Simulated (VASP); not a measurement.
A cell of Ni$_{3}$Fe (L1_2) near equilibrium:

```yaml
crystal:
  lattice:
    - [3.54025, 0.00000, 0.00000]
    - [0.00000, 3.54025, 0.00000]
    - [0.00000, 0.00000, 3.54025]
  atoms:
    - { symbol: Fe, position: [0.00000, 0.00000, 0.00000], spin: 2.9 }
    - { symbol: Ni, position: [0.00000, 0.50000, 0.50000], spin: 0.6 }
    - { symbol: Ni, position: [0.50000, 0.00000, 0.50000], spin: 0.6 }
    - { symbol: Ni, position: [0.50000, 0.50000, 0.00000], spin: 0.6 }
```

Calculation: PBE GGA, VASP's PBE PAW potentials (set 64) (plane waves; VASP).

| run | ΔE (meV/atom) | σxx | σyy | σzz | largest shear component, with its sign (GPa) | largest force (eV/Å) | moment (μB) |
|---|---|---|---|---|---|---|---|
| as it is | 0.0 | 0.56 | 0.56 | 0.56 | 0.00 | 0.000 | 4.80 |
| after one change | 0.6 | 0.59 | 0.60 | 0.60 | 0.00 | 0.201 | 4.80 |
Stress is in GPa, positive when the cell is compressed.

Q: What was changed between the two runs?
(A) uniaxial strain of -1.0 % along z
(B) uniaxial strain of +2.0 % along z
(C) biaxial strain of -1.0 % in the xz plane
(D) atom 4 (Ni) moved by -0.025 Å along y

A: D, atom 4 (Ni) moved by -0.025 Å along y

The compound is Ni3Fe in the L1_2 structure. The spin order is the one that the start imposed; others were not tried in this run.
